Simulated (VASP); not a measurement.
Level of theory: PBE GGA with D3 dispersion (Becke-Johnson damping), VASP's PBE PAW potentials (set 64) (plane waves; VASP).

VASP ran on this input.

### KPOINTS
```
k-points along high-symmetry lines
8
Line-mode
Reciprocal
  0.000000   0.000000   0.000000 ! GAMMA
 -0.500000   0.500000   0.000000 ! Y

 -0.500000   0.500000   0.000000 ! Y
 -0.265879   0.734121   0.000000 ! C_0

  0.265879   0.265879   0.000000 ! SIGMA_0
  0.000000   0.000000   0.000000 ! GAMMA

  0.000000   0.000000   0.000000 ! GAMMA
  0.000000   0.000000   0.500000 ! Z

  0.000000   0.000000   0.500000 ! Z
  0.265879   0.265879   0.500000 ! A_0

 -0.265879   0.734121   0.500000 ! E_0
 -0.500000   0.500000   0.500000 ! T

 -0.500000   0.500000   0.500000 ! T
 -0.500000   0.500000   0.000000 ! Y

  0.000000   0.000000   0.000000 ! GAMMA
  0.000000   0.500000   0.000000 ! S

  0.000000   0.500000   0.000000 ! S
  0.000000   0.500000   0.500000 ! R

  0.000000   0.500000   0.500000 ! R
  0.000000   0.000000   0.500000 ! Z

  0.000000   0.000000   0.500000 ! Z
 -0.500000   0.500000   0.500000 ! T
```

### POSCAR
```
HfSi2
1
    1.8187371158    -7.1724723082    -0.0000000000
    1.8187371158     7.1724723082     0.0000000000
    0.0000000000     0.0000000000     3.6358298808
Si Hf
4 2
Direct
  0.5548736725   0.4451263275   0.2500000000
  0.4451263275   0.5548736725   0.7500000000
  0.2498422110   0.7501577890   0.2500000000
  0.7501577890   0.2498422110   0.7500000000
  0.8952697967   0.1047302033   0.2500000000
  0.1047302033   0.8952697967   0.7500000000
```

### INCAR
```
! general
SYSTEM =HfSi2
PREC   =Accurate
ENCUT  =400
LREAL  =F
LASPH  =T   ! aspherical one-centre terms
ICHARG =11   ! fixed density

! electronic loop
EDIFF  =1E-7
NELM   =100   ! most electronic steps
ALGO   =Normal   ! blocked Davidson
LMAXMIX=6

! smearing
ISMEAR =0   ! Gaussian
SIGMA  =0.05

! functional
GGA    =PE   ! PBE
IVDW   =12

! output
LWAVE  =F
LCHARG =F
LORBIT =11
```

POTCAR, in this order: Si Hf_pv (PBE.64 set). Program: vasp_std. Read from the step before: CHGCAR.

What VASP printed:

File OSZICAR:
```
       N       E                     dE             d eps       ncg     rms          rms(c)
DAV:   1     0.109338772811E+03    0.10934E+03   -0.15824E+04  3904   0.121E+03
DAV:   2    -0.348527776845E+02   -0.14419E+03   -0.14096E+03  4738   0.274E+02
DAV:   3    -0.422310373951E+02   -0.73783E+01   -0.72396E+01  5098   0.432E+01
DAV:   4    -0.423738923491E+02   -0.14285E+00   -0.13991E+00  4874   0.660E+00
DAV:   5    -0.423769636911E+02   -0.30713E-02   -0.30694E-02  5002   0.837E-01
DAV:   6    -0.423770481068E+02   -0.84416E-04   -0.84397E-04  4952   0.130E-01
DAV:   7    -0.423770508010E+02   -0.26942E-05   -0.26948E-05  5078   0.195E-02
DAV:   8    -0.423770508711E+02   -0.70147E-07   -0.69712E-07  4206   0.301E-03
   1 F= -.45215193E+02 E0= -.45213060E+02  d E =-.426596E-02
```

### OUTCAR
```
 val. band max:        8.7641404720   @ k =   0.0000   0.0000   0.3571

 cond. band min:       8.7934125148   @ k =  -0.5000   0.5000   0.5000



 k-point     1 :       0.0000    0.0000    0.0000
  band No.  band energies     occupation
      1     -22.0292      2.00000
      2     -21.9217      2.00000
      3     -21.9022      2.00000
      4     -21.8864      2.00000
      5     -21.8848      2.00000
      6     -21.8482      2.00000
      7      -4.2616      2.00000
      8      -2.1424      2.00000
      9      -0.0328      2.00000
     10       4.8015      2.00000
     11       5.4167      2.00000
     12       5.5302      2.00000
     13       5.6990      2.00000
     14       6.0629      2.00000
     15       6.0713      2.00000
     16       6.0866      2.00000
     17       6.1577      2.00000
     18       8.7018      1.95846
     19       9.8527      0.00000
     20       9.9994      0.00000
     21      10.4106      0.00000
     22      10.6006      0.00000

 k-point     2 :      -0.0714    0.0714    0.0000
  band No.  band energies     occupation
      1     -22.0287      2.00000
      2     -21.9218      2.00000
      3     -21.9021      2.00000
      4     -21.8870      2.00000
      5     -21.8847      2.00000
      6     -21.8483      2.00000
      7      -4.2453      2.00000
      8      -2.2024      2.00000
      9       0.0400      2.00000
     10       4.8066      2.00000
     11       5.3046      2.00000
     12       5.4245      2.00000
     13       5.6777      2.00000
     14       6.0419      2.00000
     15       6.0628      2.00000
     16       6.1868      2.00000
     17       6.2927      2.00000
     18       8.6827      1.99002
     19       9.9002      0.00000
     20       9.9922      0.00000
     21      10.3986      0.00000
     22      10.6150      0.00000

 k-point     3 :      -0.1429    0.1429    0.0000
  band No.  band energies     occupation
      1     -22.0272      2.00000
      2     -21.9219      2.00000
...
```

The density is held fixed in this step, so its total energy and stress have no physical meaning. Unless said otherwise, spin-orbit coupling is left out, though it shifts the bands of the heavy elements here.

The structure comes from a measured HfSi2 entry (Cmcm) of the Crystallography Open Database, whose conditions weren't checked. It was relaxed first.
